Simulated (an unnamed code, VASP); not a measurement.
# Mo4Cl (Cl/Mo(110)): VASP beside the unnamed code, part 2 of 2

One calculation is typed for both programs; each brings its own data sets. How far apart do they land? Of the first pair: The structure shown is the start of the unnamed-code relaxation below; VASP solves that cell, so the two are compared at the walk's first step.

VASP 6.6.1 and the unnamed code.

So far: The starting structure; the unnamed code: relaxation, PBE; VASP: single point, PBE, start cell, pair 1.

### 4. Differences

Known differences besides the potentials themselves: the cutoff is 420 eV in the unnamed code and 400 eV in VASP. Total energies have different zeros and are not compared.

Forces (eV/Å; atoms numbered as in POSCAR):

```
atom        unnamed x, y, z           VASP x, y, z
 Mo1   -0.025, 0.000, 0.535   -0.025, 0.000, 0.511
 Mo2   0.003, 0.000, -0.496   0.003, 0.000, -0.499
 Mo3  -0.076, 0.000, -0.324  -0.077, 0.000, -0.329
 Mo4    0.329, 0.000, 1.923    0.330, 0.000, 1.952
 Cl5  -0.231, 0.000, -1.637  -0.232, 0.000, -1.636
```

The forces differ by 9.7 meV/Å r.m.s., which is 1.4 % of the r.m.s. force of 0.696 eV/Å (both taken over all components). Where the cell holds vacuum, a pressure given here is an average over it and none of the material.

### 5. The unnamed code: relaxation, PBE

This run makes the geometry at which the two programs are then compared.

The structure compared here is the end of the unnamed-code relaxation.

This is the run of step 2 again, met here at its other cell.

### 6. VASP: single point, PBE, relaxed atoms in a fixed cell, pair 2

The same cell, functional, mesh and smearing now go to VASP, with its own data sets.

The input, INCAR:

```
SYSTEM = Mo4Cl
PREC = Accurate
ENCUT = 400
EDIFF = 1E-06
NELM = 120
ISMEAR = -1
SIGMA = 0.1
LREAL = .FALSE.
ALGO = Normal
GGA = PE
NBANDS = 39
LASPH = .TRUE.
LORBIT = 11
LWAVE = .FALSE.
LCHARG = .FALSE.
ISIF = 2
LDIPOL = .TRUE.
IDIPOL = 3
DIPOL = 0.5 0.5 0.501
LVHAR = .TRUE.
GGA_COMPAT = .FALSE.
NELMDL = -8
KPAR = 4
```

The input, POSCAR:

```
Mo4Cl
1.0
    2.2273863607     -1.5750000000      0.0000000000
    2.2273863607      1.5750000000      0.0000000000
    0.0000000000      0.0000000000     26.7815443352
Mo Cl
4 1
Direct
    0.0000000000      0.0000000000      0.3360523160
    0.5000000000      0.5000000000      0.4192210210
    0.0023790109      0.0023790109      0.5026877003
    0.5159054325      0.5159054325      0.5852613884
    0.8598846908      0.8598846908      0.6558124476
```

The input, KPOINTS:

```
Automatic mesh
0
Gamma
12 12 1
0 0 0
```

Potentials, in the order of the species: Mo_sv and Cl (PBE family, release 64).

Command:

```console
$ mpirun -np 4 vasp_std
```

Numbers of over 12 decimals in the logs are rounded to 6 here.

What it wrote:

```text
[... set-up lines as in an earlier step ...]
 entering main loop
       N       E                     dE             d eps       ncg     rms          rms(c)
DAV:   1     0.553733172254E+03    0.55373E+03   -0.35964E+04  4450   0.120E+03
DAV:   2    -0.242757906111E+02   -0.57801E+03   -0.56123E+03  4102   0.395E+02
DAV:   3    -0.468788684537E+02   -0.22603E+02   -0.21454E+02  4246   0.663E+01
DAV:   4    -0.477288246317E+02   -0.84996E+00   -0.83209E+00  4298   0.108E+01
[...]
DAV:  31    -0.444134268260E+02   -0.59176E-05   -0.12117E-06  2701   0.580E-03    0.532E-03
DAV:  32    -0.444134285002E+02   -0.16742E-05   -0.70761E-07  2580   0.385E-03    0.165E-03
DAV:  33    -0.444134289189E+02   -0.41879E-06   -0.12831E-07  2104   0.171E-03
   1 F= -.44413429E+02 E0= -.44359737E+02  d E =-.107384E+00
```

Hardware: 4 MPI ranks of Intel Xeon 6975P-C (Granite Rapids), shared host.

Parts of OUTCAR (step 6):

```text
  Total        6.1475973      1.4563523     -1.3920061      0.0000000      0.0000000      0.0209716
  in kB       52.4172545     12.4175323    -11.8688868      0.0000000      0.0000000      0.1788139
  external PRESSURE =      17.6553000 kB  Pullay stress =       0.0000000 kB

 POSITION                                       TOTAL-FORCE (eV/Angst)
 -----------------------------------------------------------------------------------
      0.00000      0.00000      9.00000        -0.019751      0.000000      0.530449
      2.22739      0.00000     11.22739         0.023541      0.000000     -0.564767
      0.01060      0.00000     13.46275        -0.000998      0.000000     -0.005613
      2.29824      0.00000     15.67420         0.000973      0.000000      0.011950
      3.83059      0.00000     17.56367        -0.003765      0.000000      0.027982
 -----------------------------------------------------------------------------------
    total drift:                               -0.000240      0.000000     -0.000363

  FREE ENERGIE OF THE ION-ELECTRON SYSTEM (eV)
  ---------------------------------------------------
  free  energy   TOTEN  =       -44.4134289189 eV

  energy  without entropy=      -44.3060452207  energy(sigma->0) =      -44.35973707

[... 2 parts as in an earlier step ...]

[... 1 further part left out ...]
[key lines of the parts left out:]
E-fermi :   2.3331
```

### 7. Side by side

Compared:

```
                                   quantity  unnamed  VASP  difference
 work function, lower of the two faces (eV)    4.21  4.19       +0.02
work function, higher of the two faces (eV)    4.61  4.61        0.00
```

Forces (eV/Å; atoms numbered as in POSCAR):

```
atom       unnamed x, y, z           VASP x, y, z
 Mo1  -0.020, 0.000, 0.554   -0.020, 0.000, 0.530
 Mo2  0.023, 0.000, -0.562   0.024, 0.000, -0.565
 Mo3  0.000, 0.000, -0.008  -0.001, 0.000, -0.006
 Mo4  -0.002, 0.000, 0.004    0.001, 0.000, 0.012
 Cl5  -0.002, 0.000, 0.012   -0.004, 0.000, 0.028
```

The forces differ by 7.6 meV/Å r.m.s., which is 3.8 % of the r.m.s. force of 0.200 eV/Å (both taken over all components). Where the cell holds vacuum, a pressure given here is an average over it and none of the material.

### 8. The unnamed code: relaxation, PBE

This run makes the geometry at which the two programs are then compared. This pair takes another composition, Mo16Cl, with 17 atoms.

The structure compared here is the end of the unnamed-code relaxation.

The input, input.yaml:

```yaml
crystal:
  lattice:
    - [4.4547727214, -3.15, 0.0]
    - [4.4547727214, 3.15, 0.0]
    - [0.0, 0.0, 26.7815443352]
  atoms:
    - { symbol: Mo, position: [0.0, 0.0, 0.336052316] }
    - { symbol: Mo, position: [0.25, 0.25, 0.419221021] }
    - { symbol: Mo, position: [0.0, 0.0, 0.5032199022] }
    - { symbol: Mo, position: [0.25, 0.25, 0.5833553752] }
    - { symbol: Mo, position: [0.0, 0.5, 0.336052316] }
    - { symbol: Mo, position: [0.25, 0.75, 0.419221021] }
    - { symbol: Mo, position: [0.0, 0.5, 0.5032199022] }
    - { symbol: Mo, position: [0.25, 0.75, 0.5833553752] }
    - { symbol: Mo, position: [0.5, 0.0, 0.336052316] }
    - { symbol: Mo, position: [0.75, 0.25, 0.419221021] }
    - { symbol: Mo, position: [0.5, 0.0, 0.5032199022] }
    - { symbol: Mo, position: [0.75, 0.25, 0.5833553752] }
    - { symbol: Mo, position: [0.5, 0.5, 0.336052316] }
    - { symbol: Mo, position: [0.75, 0.75, 0.419221021] }
    - { symbol: Mo, position: [0.5, 0.5, 0.5032199022] }
    - { symbol: Mo, position: [0.75, 0.75, 0.5833553752] }
    - { symbol: Cl, position: [0.42, 0.42, 0.663947684] }
kpoints:
  mp_grid: { grid: [6, 6, 1] }
hamiltonian:
  xc: pbe
scf:
  occupations: { method: fermi_dirac, width: 0.1 }
  convergence: { dr2_threshold: 1.0e-08 }
efield:
  axis: 3
  dipole_correction: true
  ramp_position: 0.97
  ramp_width: 0.06
relax:
  f_tol: 0.02
  max_steps: 60
  constraints: [{ sites: [0, 1, 4, 5, 8, 9, 12, 13] }]
output:
  dos: { projected: true, e_range: [-8, 4] }
  write_potential: true
  write_density: true
  volumetric_format: npy
  elf: true
```

Command:

```console
$ dft run input.yaml --threads 4 --pin off --max-ram 6144MiB --backend cpu --events-out ev --progress --plain --runs-dir out
```

What it wrote:

```text
[...]
Crystal: 17 atoms, lattice volume = 751.626 Å³
Basis set: ecut = 420 eV, 14697 PW (Γ), exchange–correlation on 80×80×360 points (8 copies of the dense FFT grid, shifted against one another)
Bands: 139, of which v1, the nominal top of the filled ones, is band 116 counted from 1 (115 counted from 0)
Symmetry: 2 space group operations
[...]
k-points: 13 of 36 (time reversal used)
[...]
- { symbol: Mo, position: [2.7755575615628914e-17, 0.5, 0.336052] }
    - { symbol: Mo, position: [0.250000, 0.75, 0.419221] }
    - { symbol: Mo, position: [0.00144664, 0.499699, 0.503822] }
    - { symbol: Mo, position: [0.257321, 0.751450, 0.584745] }
[...]
- { symbol: Mo, position: [0.5, 0.5, 0.336052] }
    - { symbol: Mo, position: [0.75, 0.75, 0.419221] }
    - { symbol: Mo, position: [0.499431, 0.499431, 0.503174] }
    - { symbol: Mo, position: [0.757991, 0.757991, 0.581794] }
    - { symbol: Cl, position: [0.418058, 0.418058, 0.656811] }
[key lines of the parts left out:]
Dipole field:    D = 0.007713 V/Å  (p = 0.032036 e·Å, saw-weighted, corrected)
Work function:   Φ+ = 4.4496 eV   Φ− = 4.6562 eV
```

Run time: 3.5 min. Hardware: 4 threads of Arm Neoverse V2, shared host; peak memory 2.9 GiB.

### 9. VASP: single point, PBE, relaxed atoms in a fixed cell, pair 3

The same cell, functional, mesh and smearing now go to VASP, with its own data sets.

Edit INCAR of step 6 so:

```diff
@@ -1,2 +1,2 @@
-SYSTEM = Mo4Cl
+SYSTEM = Mo16Cl
 PREC = Accurate
@@ -10,3 +10,3 @@
 GGA = PE
-NBANDS = 39
+NBANDS = 143
 LASPH = .TRUE.
@@ -18,3 +18,3 @@
 IDIPOL = 3
-DIPOL = 0.5 0.5 0.501
+DIPOL = 0.5 0.5 0.472
 LVHAR = .TRUE.
```

The input, POSCAR:

```
Mo16Cl
1.0
    4.4547727214     -3.1500000000      0.0000000000
    4.4547727214      3.1500000000      0.0000000000
    0.0000000000      0.0000000000     26.7815443352
Mo Cl
16 1
Direct
    0.0000000000      0.0000000000      0.3360523160
    0.2500000000      0.2500000000      0.4192210210
    0.0024110136      0.0024110136      0.5017546133
    0.2377588468      0.2377588468      0.5855084647
    0.0000000000      0.5000000000      0.3360523160
    0.2500000000      0.7500000000      0.4192210210
    0.0014466429      0.4996991282      0.5038219261
    0.2573209960      0.7514504233      0.5847451041
    0.5000000000      0.0000000000      0.3360523160
    0.7500000000      0.2500000000      0.4192210210
    0.4996991282      0.0014466429      0.5038219261
    0.7514504233      0.2573209960      0.5847451041
    0.5000000000      0.5000000000      0.3360523160
    0.7500000000      0.7500000000      0.4192210210
    0.4994308112      0.4994308112      0.5031744993
    0.7579908653      0.7579908653      0.5817943167
    0.4180579981      0.4180579981      0.6568106191
```

The input, KPOINTS:

```
Automatic mesh
0
Gamma
6 6 1
0 0 0
```

Command:

```console
$ mpirun -np 4 vasp_std
```

What it wrote:

```text
[banner, memory and clock lines left out]
running    4 mpi-ranks, on    1 nodes
[...]
|                                                                             |
|               ----> ADVICE to this user running VASP <----                  |
|                                                                             |
|     You have a (more or less) 'large supercell' and for larger cells it     |
|     might be more efficient to use real-space projection operators.         |
|     Therefore, try LREAL= Auto in the INCAR file.                           |
|     Mind: For very accurate calculation, you might also keep the            |
|     reciprocal projection scheme (i.e. LREAL=.FALSE.).                      |
|                                                                             |

 LDA part: xc-table for (Slater+PW92), standard interpolation
 POSCAR, INCAR and KPOINTS ok, starting setup
[...]
entering main loop
       N       E                     dE             d eps       ncg     rms          rms(c)
DAV:   1     0.203976100887E+04    0.20398E+04   -0.13418E+05  5174   0.120E+03
DAV:   2    -0.943514884997E+02   -0.21341E+04   -0.20683E+04  4366   0.397E+02
DAV:   3    -0.178978920528E+03   -0.84627E+02   -0.81098E+02  4781   0.651E+01
DAV:   4    -0.182502563743E+03   -0.35236E+01   -0.34280E+01  4844   0.995E+00
[...]
DAV:  36    -0.169923973158E+03   -0.29471E-05   -0.14333E-07  2324   0.104E-03    0.125E-03
DAV:  37    -0.169923974926E+03   -0.17673E-05   -0.18697E-07  2556   0.774E-04    0.611E-04
DAV:  38    -0.169923975393E+03   -0.46775E-06   -0.26808E-08  2156   0.438E-04
   1 F= -.16992398E+03 E0= -.16969488E+03  d E =-.458193E+00
```

Parts of OUTCAR (step 9):

```text
  Total      -10.1937891    -11.8717085     -5.4474559      0.0000000      0.0000000      0.0115306
  in kB      -21.7292386    -25.3059176    -11.6118813      0.0000000      0.0000000      0.0245789
  external PRESSURE =     -19.5490125 kB  Pullay stress =       0.0000000 kB

 POSITION                                       TOTAL-FORCE (eV/Angst)
 -----------------------------------------------------------------------------------
      0.00000      0.00000      9.00000         0.010591      0.000000      0.462415
      2.22739      0.00000     11.22739         0.090167      0.000000     -0.595921
      0.02148      0.00000     13.43776         0.000491      0.000000     -0.000592
      2.11832      0.00000     15.68082         0.006677      0.000000      0.016877
      2.22739      1.57500      9.00000         0.011128     -0.032667      0.531453
      4.45477      1.57500     11.22739        -0.018173      0.028160     -0.402611
      2.23249      1.56950     13.49313         0.000205     -0.003951     -0.001016
      4.49385      1.55651     15.66038        -0.001139     -0.000229      0.020957
      2.22739     -1.57500      9.00000         0.011128      0.032667      0.531453
      4.45477     -1.57500     11.22739        -0.018173     -0.028160     -0.402611
      2.23249     -1.56950     13.49313         0.000205      0.003951     -0.001016
      4.49385     -1.55651     15.66038        -0.001139      0.000229      0.020957
      4.45477      0.00000      9.00000        -0.037109      0.000000      0.395380
      6.68216      0.00000     11.22739        -0.050857      0.000000     -0.623507
[...]
-----------------------------------------------------------------------------------
    total drift:                               -0.000903     -0.000000     -0.000507

  FREE ENERGIE OF THE ION-ELECTRON SYSTEM (eV)
  ---------------------------------------------------
  free  energy   TOTEN  =      -169.9239753934 eV

  energy  without entropy=     -169.4657824856  energy(sigma->0) =     -169.69487894

[... 3 further parts left out ...]
[key lines of the parts left out:]
E-fermi :   1.4879
```

### 10. Differences

Both answers:

```
                                   quantity  unnamed  VASP  difference
 work function, lower of the two faces (eV)    4.45  4.44       +0.01
work function, higher of the two faces (eV)    4.66  4.65        0.00
```

Forces on 8 of the 17 atoms, those with the largest forces and the largest differences (eV/Å; atoms numbered as in POSCAR):

```
atom         unnamed x, y, z            VASP x, y, z
 Mo1     0.010, 0.000, 0.486     0.011, 0.000, 0.462
 Mo2    0.090, 0.000, -0.595    0.090, 0.000, -0.596
 Mo5    0.011, -0.032, 0.555    0.011, -0.033, 0.531
 Mo9     0.011, 0.032, 0.555     0.011, 0.033, 0.531
Mo10  -0.018, -0.029, -0.399  -0.018, -0.028, -0.403
Mo13    -0.037, 0.000, 0.418    -0.037, 0.000, 0.395
Mo14   -0.051, 0.000, -0.623   -0.051, 0.000, -0.624
Mo16    0.001, 0.000, -0.004     0.001, 0.000, 0.027
```

The forces differ by 9.8 meV/Å r.m.s., which is 4.9 % of the r.m.s. force of 0.199 eV/Å (both taken over all components). Where the cell holds vacuum, a pressure given here is an average over it and none of the material.

### 11. Outcome

* r.m.s. force difference (single point, PBE, start cell, pair 1): 1.4 % of the r.m.s. force
* r.m.s. force difference (single point, PBE, relaxed atoms in a fixed cell, pair 2): 3.8 % of the r.m.s. force
* r.m.s. force difference (single point, PBE, relaxed atoms in a fixed cell, pair 3): 9.8 meV/Å

The r.m.s. force difference is 3.8 % of the r.m.s. force (single point, PBE, relaxed atoms in a fixed cell, pair 2), beyond the 3 % picked in this series as the mark of a large difference. 1 further pair of this series is not shown here. Such differences can come from data sets, numerical settings and the points named under the comparisons, not from the functional's error against experiment.

[Lines on the potential files, build, host, timing and source positions are cut from VASP's logs without a mark.]

[Logs are printed without paths, hosts, clocks, repeated set-up lines and the standing remarks that a program may print on its own settings, such as how far it seeks lower states.]

[Hosts, paths, dates, database ids (printed as entryN), source tags and the programs' standing remarks are cut or masked in the printed files.]

[VASP runs that did not converge can be left out without a line of their own.]
